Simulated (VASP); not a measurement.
VASP runs on CoO (space group Fm-3m) share one base input (PBE GGA, plane waves, VASP's PBE PAW potentials (set 64)) and change the settings named in each case.

POSCAR:
```
CoO
1
    4.2220860000     2.1110430000     2.1110430000
    2.1110430000     4.2220860000     2.1110430000
    2.1110430000     2.1110430000     4.2220860000
Co O
2 2
Direct
  0.0000000000   0.0000000000   0.0000000000
  0.5000000000   0.5000000000   0.5000000000
  0.2500000000   0.2500000000   0.2500000000
  0.7500000000   0.7500000000   0.7500000000
```

### INCAR
```
! general
SYSTEM   =  CoO
PREC     =  Accurate
ENCUT    =  400   ! plane-wave cut-off (eV)
LREAL    =  .False.
LASPH    =  .True.

! electronic loop
EDIFF    =  1E-6
NELM     =  100
ALGO     =  Normal   ! blocked Davidson
LMAXMIX  =  4

! smearing
ISMEAR   =  -1   ! Fermi-Dirac
SIGMA    =  0.05   ! width (eV)

! functional
GGA      =  PE

! spin
ISPIN    =  2
MAGMOM   =  3.0 -3.0 2*0.0

! ions
ISIF     =  2

! output
LWAVE    =  .False.
LCHARG   =  .False.
LORBIT   =  11   ! lm-projected
```

File KPOINTS:
```
Automatic mesh
0
Gamma
9 9 9
0 0 0
```

POTCAR, in this order: Co O (PBE.64 set). Program: vasp_std.

```
change                                                                 E(σ→0) (eV/atom)  pressure (GPa)  −TS (eV)
---------------------------------------------------------------------  ----------------  --------------  --------
base run                                                                        -6.6058           -5.35   -0.0577
GGA = PS                                                                        -7.0697          -15.62   -0.0610
KPOINTS 3×3×3 Γ-centred mesh                                                    -6.5939           -4.12   -0.0518
LDAU = .TRUE., LDAUJ = 0 0, LDAUL = 2 -1, LDAUTYPE = 2, LDAUU = 4.0 0           -5.5698           -2.03   -0.0658
```
 Energies of different potentials or functionals have different zeros.  At 400 eV the pressure can carry a Pulay error.

Left out are runs that ran out of time, are held back, or changed the cell or the kind of run, fixed moments of cells without a moment, rows past the twelfth, gaps on odd meshes, pressures of charged cells and columns that move by less than the noise.

The structure is a typed CoO crystal. The cell was not relaxed at this level, its lattice was scaled by up to 2.5 %. The spin order is the one that the start imposed (antiferromagnetic); others were not tried in this run. The sizeable −TS in every row shows partly filled levels at the Fermi energy, also with U = 4 eV. Real CoO is an insulator, so the +U row is probably a higher, metallic state with the Co d orbitals unsuitably filled, and its energy and pressure are not those of the +U ground state.
